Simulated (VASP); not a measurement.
# Be in VASP: further runs

Be is run at these levels: PBEsol; tasks: single point, relaxation of the atoms.

All numbers are computed with VASP 6.6.1; they aren't measurements. Logs are shortened: lines on timing, memory, paths and dates and some standing lists are left out, and cuts for length are marked.

**1. The cell of the first run**

The cell holds a slab with vacuum, 28 atoms: a = 6.870 Å, b = 6.870 Å, c = 16.588 Å, α = 90.00°, β = 90.00°, γ = 60.00°.

**2. Single point, PBEsol**

The input, INCAR:

```
SYSTEM = Be
PREC     = Accurate       ! precision mode
ENCUT    = 520            ! plane-wave cutoff, eV
EDIFF    = 1E-6           ! SCF threshold, eV
ISMEAR   = 0              ! smearing method
SIGMA    = 0.05           ! smearing width, eV
LREAL    = Auto         
LASPH    = .True.         ! aspherical terms in the spheres
NELM     = 100            ! most SCF steps
ALGO     = Normal         ! electronic algorithm
ISIF     = 2              ! what is computed and relaxed
LWAVE    = .False.        ! write WAVECAR
LCHARG   = .False.        ! write CHGCAR
GGA      = PS             ! functional
NBANDS   = 48             ! bands
```

The input, KPOINTS:

```
regular mesh
0
Gamma
  4 4 1
  0 0 0
```

The input, POSCAR:

```
Be
1.0
    6.8700000000      0.0000000000      0.0000000000
    3.4350000000      5.9495950000      0.0000000000
    0.0000000000      0.0000000000     16.5884300000
Be
28
Direct
    0.0000000000      0.0000000000      0.0602830000
    0.3333333000      0.0000000000      0.0602830000
    0.6666667000      0.0000000000      0.0602830000
    0.0000000000      0.3333333000      0.0602830000
    0.3333333000      0.3333333000      0.0602830000
    0.6666667000      0.3333333000      0.0602830000
    0.0000000000      0.6666667000      0.0602830000
    0.3333333000      0.6666667000      0.0602830000
    0.6666667000      0.6666667000      0.0602830000
   -0.1123959868      0.2246020184      0.1703815737
    0.2215579233      0.2226596661      0.1735087546
    0.5560716208      0.2222602756      0.1737490633
   -0.1124913385      0.5543563632      0.1703143798
    0.2234993359      0.5536472157      0.1698146959
    0.5567866740      0.5550145765      0.1706993169
   -0.1128642188      0.8898173677      0.1695541421
    0.2234339808      0.8896548954      0.1698596024
    0.5561729120      0.8884850108      0.1736569060
   -0.0051631907      0.0111517800      0.2754000287
    0.3313849090     -0.0017884457      0.2873636676
    0.6721660185     -0.0027204101      0.2877680947
   -0.0028851303      0.3348162048      0.2828808252
    0.3312230167      0.3374377481      0.2874016204
    0.6680894900      0.3347534698      0.2830241913
   -0.0053694184      0.6606408292      0.2751141348
    0.3424181936      0.6622155738      0.2767943193
    0.6680793418      0.6639713654      0.2830325617
    1.1030029856      0.7807565668      0.3654785560
```

Potentials or basis: VASP PAW PBE potentials, release 64 (Be).

The run is started by

```
> cat potpaw_PBE.64/Be/POTCAR > POTCAR
> mpirun -np 1 vasp_std > vasp.out
```

OUTCAR:

```text
SYSTEM = Be
   PREC = Accurate
   ENCUT = 520
   EDIFF = 1E-6
   ISMEAR = 0
   LREAL = Auto
   LASPH = .True.
   NELM = 100
   ISIF = 2
   GGA = PS

 ion  position               nearest neighbor table
   1  0.000  0.000  0.060-  16 2.25  17 2.25  10 2.26   3 2.29   2 2.29   8 2.29   4 2.29   6 2.29
                             7 2.29
   2  0.333  0.000  0.060-  17 2.24   1 2.29   5 2.29   8 2.29   4 2.29   9 2.29   3 2.29  11 2.30
                            18 2.30
   3  0.667  0.000  0.060-  16 2.24   1 2.29   7 2.29   9 2.29   6 2.29   5 2.29   2 2.29  18 2.30
                            12 2.30
   4  0.000  0.333  0.060-  13 2.25  10 2.25   5 2.29   6 2.29   1 2.29   2 2.29   9 2.29   7 2.29
                            11 2.29
   5  0.333  0.333  0.060-  14 2.24   4 2.29   2 2.29   3 2.29   7 2.29   6 2.29   8 2.29  11 2.30
                            12 2.30
   6  0.667  0.333  0.060-  10 2.25  15 2.26   4 2.29   3 2.29   1 2.29   5 2.29   8 2.29   9 2.29
                            12 2.30
   7  0.000  0.667  0.060-  16 2.25  14 2.25  13 2.26   9 2.29   8 2.29   3 2.29   1 2.29   5 2.29
                             4 2.29
   8  0.333  0.667  0.060-  14 2.25  17 2.25  15 2.26   7 2.29   1 2.29   2 2.29   9 2.29   6 2.29
                             5 2.29
   9  0.667  0.667  0.060-  13 2.25  15 2.26   7 2.29   3 2.29   2 2.29   4 2.29   8 2.29   6 2.29
                            18 2.30
  10  0.888  0.225  0.170-  19 2.16   6 2.25   4 2.25   1 2.26  13 2.27  15 2.27  22 2.28  24 2.28
                            12 2.29  11 2.29  16 2.30  17 2.30
  11  0.222  0.223  0.174-  22 2.25  14 2.28  17 2.28  13 2.29  10 2.29   4 2.29  12 2.30  18 2.30
                             5 2.30   2 2.30  20 2.31  23 2.31
[... 16 lines left out ...]
  20  0.331  0.998  0.287-  19 2.28  26 2.28  22 2.31  27 2.31  18 2.31  11 2.31  23 2.33  17 2.34
                            21 2.34
  21  0.672  0.997  0.288-  19 2.28  25 2.28  27 2.31  24 2.31  12 2.32  18 2.32  20 2.34  23 2.34
                            16 2.34
  22  0.997  0.335  0.283-  25 2.23  19 2.23  11 2.25  24 2.26  27 2.26  10 2.28  13 2.28  23 2.31
                            20 2.31
  23  0.331  0.337  0.287-  25 2.28  26 2.28  22 2.31  24 2.31  12 2.31  11 2.31  20 2.33  14 2.34
                            21 2.34
  24  0.668  0.335  0.283-  19 2.24  26 2.25  12 2.25  22 2.26  27 2.26  15 2.28  10 2.28  21 2.31
                            23 2.31
  25  0.995  0.661  0.275-  28 2.02  13 2.15  14 2.22  16 2.22  22 2.23  27 2.24  21 2.28  23 2.28

  26  0.342  0.662  0.277-  28 2.05  15 2.17  17 2.23  14 2.23  27 2.25  24 2.25  23 2.28  20 2.28

  27  0.668  0.664  0.283-  25 2.24  26 2.25  18 2.25  22 2.26  24 2.26  15 2.28  13 2.28  21 2.31
                            20 2.31
  28  0.103  0.781  0.365-  25 2.02  19 2.03  26 2.05

  LATTYP: Found a hexagonal cell.
 ALAT       =     6.8700004122
 C/A-ratio  =     2.4146184868

  Lattice vectors:

 A1 = (  -3.4350000000,  -5.9495950000,   0.0000000000)
 A2 = (   6.8700000000,   0.0000000000,   0.0000000000)
 A3 = (   0.0000000000,   0.0000000000,  16.5884300000)

Analysis of symmetry for initial positions (statically):
=====================================================================
 Subroutine PRICEL returns:
 Original cell was already a primitive cell.

 Routine SETGRP: Setting up the symmetry group for a
 hexagonal supercell.

 Subroutine GETGRP returns: Found  1 space group operations
 (whereof  1 operations were pure point group operations)
 out of a pool of 24 trial point group operations.

The static configuration has the point symmetry C_1 .

Analysis of symmetry for dynamics (positions and initial velocities):
=====================================================================
 Subroutine PRICEL returns:
 Original cell was already a primitive cell.

 Routine SETGRP: Setting up the symmetry group for a
 hexagonal supercell.

 Subroutine GETGRP returns: Found  1 space group operations
 (whereof  1 operations were pure point group operations)
 out of a pool of 24 trial point group operations.

The dynamic configuration has the point symmetry C_1 .

 Subroutine INISYM returns: Found  1 space group operations
 (whereof  1 operations are pure point group operations),
 and found     1 'primitive' translations

----------------------------------------------------------------------------------------

                                     Primitive cell

  volume of cell :     678.0308

  direct lattice vectors                    reciprocal lattice vectors
     6.870000000  0.000000000  0.000000000     0.145560408 -0.084039334  0.000000000
     3.435000000  5.949595000  0.000000000     0.000000000  0.168078668  0.000000000
     0.000000000  0.000000000 16.588430000     0.000000000  0.000000000  0.060282980

  length of vectors
     6.870000000  6.870000412 16.588430000     0.168078678  0.168078668  0.060282980

[... 68 lines left out ...]
   NGXF,Y,Z  is equivalent  to a cutoff of  26.13, 26.13, 25.25 a.u.
 SYSTEM =  Be
   PREC   = accura    normal or accurate (medium, high low for compatibility)
   ISTART =      0    job   : 0-new  1-cont  2-samecut
   ICHARG =      2    charge: 1-file 2-atom 10-const
   ISPIN  =      1    spin polarized calculation?
   LNONCOLLINEAR =      F non collinear calculations
   LSORBIT =      F    spin-orbit coupling
   LASPH  =      T    aspherical Exc in radial PAW
   ENCUT  =  520.0 eV  38.22 Ry    6.18 a.u.  12.77 12.77 30.84*2*pi/ulx,y,z
   NELM   =    100;   NELMIN=  2; NELMDL= -5     # of ELM steps
   EDIFF  = 0.1E-05   stopping-criterion for ELM
   LREAL  =      T    real-space projection
   EDIFFG = 0.1E-04   stopping-criterion for IOM
   NSW    =      0    number of steps for IOM
   IBRION =     -1    ionic relax: 0-MD 1-quasi-New 2-CG
   NFREE  =      0    steps in history (QN), initial steepest desc. (CG)
   ISIF   =      2    stress and relaxation
   ISYM   =      2    0-nonsym 1-usesym 2-fastsym
   POTIM  = 0.5000    time-step for ionic-motion
   TEBEG  =    0.0;   TEEND  =   0.0 temperature during run
   PSTRESS=    0.0 pullay stress
   NELECT =      56.0000    total number of electrons
   NUPDOWN=      -1.0000    fix difference up-down
   EMIN   =  10.00;   EMAX   =-10.00  energy-range for DOS
   EFERMI =   0.00;   METHOD = LEGACY
   ISMEAR =     0;   SIGMA  =   0.05  broadening in eV -4-tet -1-fermi 0-gaus
   EFERMI_NEDOS =   21; number of points for ismear=-14 and -15
   IALGO  =     38    algorithm
   IMIX   =      4    mixing-type and parameters
     AMIX     =   0.40;   BMIX     =  1.00
     AMIX_MAG =   1.60;   BMIX_MAG =  1.00
  volume/ion in A,a.u.               =      24.22       163.41
  Fermi-wavevector in a.u.,A,eV,Ry     =   0.712942  1.347266  6.915660  0.508287
  Thomas-Fermi vector in A             =   1.800450
   LORBIT       =      0    0 simple, 1 ext, 2 COOP (PROOUT), +10 PAW based schemes
   GGA     = PS    functional components
   LHFCALC =     F    Hartree Fock is set to
   AEXX    =    0.0000 exact exchange contribution
   IVDW    =     0    specifies the selected vdW correction
   LEPSILON=     F    determine dielectric tensor
   LRPA    =     F    only Hartree local field effects (RPA)
 non-spin polarized calculation
 Gauss-broadening in eV      SIGMA  =   0.05
  energy-cutoff  :      520.00
  volume of cell :      678.03
 maximum number of plane-waves:     18266
 NGX is ok and might be reduce to    54
   NGX = 25   NGY = 25   NGZ = 61

 number of electron      56.0000000 magnetization

 Free energy of the ion-electron system (eV)
  ---------------------------------------------------
  ext. energy  EPLUGINS =         0.00000000
  ---------------------------------------------------
  free energy    TOTEN  =      -100.58920220 eV

  energy without entropy =     -100.58155684  energy(sigma->0) =     -100.58537952

 E-fermi :  -1.0952     XC(G=0):  -4.7985

 val. band max:       -1.1317134241   @ k =   0.2500  -0.0000   0.0000
 cond. band min:      -0.9941871327   @ k =   0.2500   0.2500   0.0000
 fundamental gap:      0.1375262915
 Fermi energy:        -1.0952427824

 k-point     1 :       0.0000    0.0000    0.0000
  band No.  band energies     occupation
      1     -10.6381      2.00000
      2      -8.5823      2.00000
      3      -7.6302      2.00000
      4      -7.5204      2.00000
      5      -7.5130      2.00000
      6      -7.4490      2.00000
[... 419 lines left out ...]
     39       2.6704      0.00000
     40       2.9104      0.00000
 [bands above 40 left out]

------------------------ aborting loop because EDIFF is reached ----------------------------------------

  FORCE on cell =-STRESS in cart. coord.  units (eV):
  Direction    XX          YY          ZZ          XY          YZ          ZX
  --------------------------------------------------------------------------------------
  -------------------------------------------------------------------------------------
  Total      -22.3779002    -22.2370529      0.3917471      0.1908320     -0.0146676      0.0162263
  in kB      -52.8786660    -52.5458458      0.9256929      0.4509334     -0.0346594      0.0383425
  external PRESSURE =     -34.8329396 kB  Pullay stress =       0.0000000 kB

 VOLUME and BASIS-vectors are now :
 -----------------------------------------------------------------------------
  energy-cutoff  :      520.00
  volume of cell :      678.03
      direct lattice vectors                 reciprocal lattice vectors
     6.870000000  0.000000000  0.000000000     0.145560408 -0.084039334  0.000000000
     3.435000000  5.949595000  0.000000000     0.000000000  0.168078668  0.000000000
     0.000000000  0.000000000 16.588430000     0.000000000  0.000000000  0.060282980

 POSITION                                       TOTAL-FORCE (eV/Angst)
 -----------------------------------------------------------------------------------
      0.00000      0.00000      1.00000         0.003666     -0.019810     -0.063627
      2.29000      0.00000      1.00000         0.065848      0.034470     -0.005477
      4.58000      0.00000      1.00000        -0.065704      0.040818     -0.004013
      1.14500      1.98320      1.00000         0.053478     -0.032569      0.028357
      3.43500      1.98320      1.00000         0.004817     -0.074647     -0.004672
      5.72500      1.98320      1.00000        -0.058641     -0.023350      0.029222
[... 20 lines left out ...]
      6.87045      3.95036      4.69507        -0.006203      0.002144      0.012114
      3.38953      4.64519      6.06272         0.006205     -0.000327      0.021967
 -----------------------------------------------------------------------------------
    total drift:                                0.000455     -0.000366     -0.001989

  FREE ENERGIE OF THE ION-ELECTRON SYSTEM (eV)
  ---------------------------------------------------
  free  energy   TOTEN  =      -100.5892021991 eV

  energy  without entropy=     -100.5815568389  energy(sigma->0) =     -100.58537952
```

It took 7.2 min on 1 thread of Intel Xeon 6975P-C (Granite Rapids), shared host; peak memory 0.77 GiB.

What came out:

| Quantity | Value |
| --- | --- |
| Free energy | -100.5892 eV |
| Largest force | 0.077 eV/Å |
| Band gap on the k mesh | zero (band 28 reaches -0.61 eV, above the bottom of band 29 at -1.30 eV) |

Forces in eV/Å, atoms in the order of the input:
```
Be   0.004 -0.020 -0.064
Be   0.066  0.034 -0.005
Be  -0.066  0.041 -0.004
Be   0.053 -0.033  0.028
Be   0.005 -0.075 -0.005
Be  -0.059 -0.023  0.029
Be   0.019  0.008 -0.065
Be  -0.017  0.011 -0.056
Be  -0.010  0.063  0.028
Be   0.000  0.003 -0.008
Be  -0.004  0.001  0.014
Be   0.001  0.000 -0.001
Be  -0.001  0.001 -0.007
Be   0.000 -0.003  0.001
Be   0.006 -0.006 -0.004
Be   0.001  0.001  0.011
Be   0.004  0.001  0.001
Be  -0.004 -0.005  0.007
Be   0.002  0.009  0.004
Be   0.000  0.000  0.009
Be  -0.003  0.002  0.015
Be   0.006 -0.004  0.011
Be  -0.001 -0.001  0.012
Be  -0.004  0.004  0.015
Be  -0.010 -0.007  0.004
Be   0.011 -0.005 -0.006
Be  -0.006  0.002  0.012
Be   0.006  0.000  0.022
```

Levels at points of the mesh, in eV from the Fermi level:
| k point | band 27 | band 28 | band 29 | band 30 | band 31 | band 32 |
| --- | --- | --- | --- | --- | --- | --- |
| (0.00, 0.00, 0.00) | 0.49 | 0.49 | 0.84 | 0.94 | 0.94 | 1.36 |
| (0.50, 0.00, 0.00) | -0.12 | -0.10 | -0.06 | 0.60 | 0.72 | 1.50 |
| (0.50, 0.50, 0.00) | -0.14 | -0.10 | -0.05 | 0.61 | 0.74 | 1.49 |
| (0.00, 0.50, 0.00) | -0.14 | -0.10 | -0.05 | 0.61 | 0.74 | 1.49 |

Caveat: the PAW data sets were made with another functional, which shifts forces and pressure a little.

**3. Relaxation of the atoms, PBEsol**

The input, INCAR:

```
ALGO = Normal
EDIFF = 1E-6
EDIFFG = -0.03
ENCUT = 520
GGA = PS
IBRION = 2
ISIF = 2
ISMEAR = 0
LASPH = True
LCHARG = False
LREAL = Auto
LWAVE = False
NELM = 100
NSW = 80
PREC = Accurate
SIGMA = 0.05
```

The input, KPOINTS:

```
k-points
0
Gamma
  4 4 1
```

The input, POSCAR:

```
Be
1.0
    6.8700000000      0.0000000000      0.0000000000
    3.4350000000      5.9495950000      0.0000000000
    0.0000000000      0.0000000000     16.5884300000
Be
28
Selective dynamics
Direct
    0.0000000000      0.0000000000      0.0602830000  F F F
    0.3333333000      0.0000000000      0.0602830000  F F F
    0.6666667000      0.0000000000      0.0602830000  F F F
    0.0000000000      0.3333333000      0.0602830000  F F F
    0.3333333000      0.3333333000      0.0602830000  F F F
    0.6666667000      0.3333333000      0.0602830000  F F F
    0.0000000000      0.6666667000      0.0602830000  F F F
    0.3333333000      0.6666667000      0.0602830000  F F F
    0.6666667000      0.6666667000      0.0602830000  F F F
   -0.1111111000      0.2222222000      0.1684436000  T T T
    0.2222222000      0.2222222000      0.1684436000  T T T
    0.5555556000      0.2222222000      0.1684436000  T T T
   -0.1111111000      0.5555556000      0.1684436000  T T T
    0.2222222000      0.5555556000      0.1684436000  T T T
    0.5555556000      0.5555556000      0.1684436000  T T T
   -0.1111111000      0.8888889000      0.1684436000  T T T
    0.2222222000      0.8888889000      0.1684436000  T T T
    0.5555556000      0.8888889000      0.1684436000  T T T
    0.0000000000      0.0000000000      0.2766042000  T T T
    0.3333333000      0.0000000000      0.2766042000  T T T
    0.6666667000      0.0000000000      0.2766042000  T T T
    0.0000000000      0.3333333000      0.2766042000  T T T
    0.3333333000      0.3333333000      0.2766042000  T T T
    0.6666667000      0.3333333000      0.2766042000  T T T
    0.0000000000      0.6666667000      0.2766042000  T T T
    0.3333333000      0.6666667000      0.2766042000  T T T
    0.6666667000      0.6666667000      0.2766042000  T T T
    0.8961984000      0.8765316000      0.3682344000  T T T
```

Potentials or basis: VASP PAW PBE potentials, release 64 (Be).

The run is started by

```
> cat potpaw_PBE.64/Be/POTCAR > POTCAR
> mpirun -np 1 vasp_std > vasp.out
```

Run time: 38 min. Hardware: 1 thread of Intel Xeon 6975P-C (Granite Rapids), shared host; peak memory 0.88 GiB.

Results (log left out):

```yaml
Free_energy: -100.5460 eV
Energy_gained_by_relaxing: 7.2 meV/atom
Ionic_steps: 12
Band_gap_on_the_k_mesh: zero (band 28 reaches -0.48 eV, above the bottom of band 29 at -1.29 eV)
```

The path:
| step | energy change (eV) | largest force on free atoms (eV/Å) | pressure (GPa) |
| --- | --- | --- | --- |
| 1 | 0.0000 | 0.8523 | -2.87 |
| 2 | -0.0741 | 0.3760 | -2.97 |
| 3 | -0.0985 | 0.5692 | -3.05 |
| 4 | -0.1354 | 0.3915 | -3.11 |
| 5 | -0.1746 | 0.1871 | -3.21 |
| 6 | -0.1862 | 0.1025 | -3.25 |
| 7 | -0.1899 | 0.1223 | -3.29 |
| 8 | -0.1946 | 0.1132 | -3.33 |
| 9 | -0.1968 | 0.1477 | -3.40 |
| 10 | -0.1997 | 0.0609 | -3.47 |
| 11 | -0.1999 | 0.0652 | -3.49 |
| 12 | -0.2015 | 0.0258 | -3.52 |

Final structure:
```cif
data_structure
_symmetry_space_group_name_H-M 'P 1'
_symmetry_Int_Tables_number 1
_cell_length_a 6.8700
_cell_length_b 6.8700
_cell_length_c 16.5884
_cell_angle_alpha 90.000
_cell_angle_beta 90.000
_cell_angle_gamma 60.000
_cell_volume 678.03
loop_
_atom_site_label
_atom_site_type_symbol
_atom_site_fract_x
_atom_site_fract_y
_atom_site_fract_z
_atom_site_occupancy
Be1 Be 0.00000 0.00000 0.06028 1
Be2 Be 0.33333 0.00000 0.06028 1
Be3 Be 0.66667 0.00000 0.06028 1
Be4 Be 0.00000 0.33333 0.06028 1
Be5 Be 0.33333 0.33333 0.06028 1
Be6 Be 0.66667 0.33333 0.06028 1
Be7 Be 0.00000 0.66667 0.06028 1
Be8 Be 0.33333 0.66667 0.06028 1
Be9 Be 0.66667 0.66667 0.06028 1
Be10 Be 0.88675 0.22467 0.17114 1
Be11 Be 0.22206 0.22249 0.17193 1
Be12 Be 0.55530 0.22453 0.17120 1
Be13 Be 0.88659 0.55462 0.17073 1
Be14 Be 0.22543 0.55460 0.17074 1
Be15 Be 0.55536 0.55587 0.17368 1
Be16 Be 0.88886 0.88894 0.16974 1
Be17 Be 0.22461 0.88704 0.17116 1
Be18 Be 0.55509 0.88708 0.17122 1
Be19 Be 0.00364 0.00461 0.27710 1
Be20 Be 0.33342 0.99990 0.28257 1
Be21 Be 0.65869 0.00439 0.27732 1
Be22 Be 0.99978 0.33318 0.28256 1
Be23 Be 0.33374 0.33312 0.28257 1
Be24 Be 0.67000 0.32670 0.28736 1
Be25 Be 0.00508 0.65634 0.27561 1
Be26 Be 0.32497 0.67072 0.28768 1
Be27 Be 0.67087 0.67058 0.28764 1
Be28 Be 0.89452 0.87965 0.36768 1
```

Levels at points of the mesh, in eV from the Fermi level:
| k point | band 26 | band 27 | band 28 | band 29 | band 30 | band 31 | band 32 | band 33 |
| --- | --- | --- | --- | --- | --- | --- | --- | --- |
| (0.00, 0.00, 0.00) | -0.14 | 0.57 | 0.63 | 0.93 | 0.95 | 0.97 | 1.03 | 1.03 |
| (0.50, 0.00, 0.00) | -0.15 | -0.12 | -0.05 | -0.05 | 0.55 | 0.73 | 1.48 | 2.10 |
| (0.50, 0.50, 0.00) | -0.15 | -0.12 | -0.05 | -0.05 | 0.56 | 0.73 | 1.48 | 2.09 |
| (0.00, 0.50, 0.00) | -0.15 | -0.11 | -0.07 | -0.05 | 0.57 | 0.74 | 1.47 | 2.07 |

Caveat: the PAW data sets were made with another functional, which shifts forces and pressure a little.
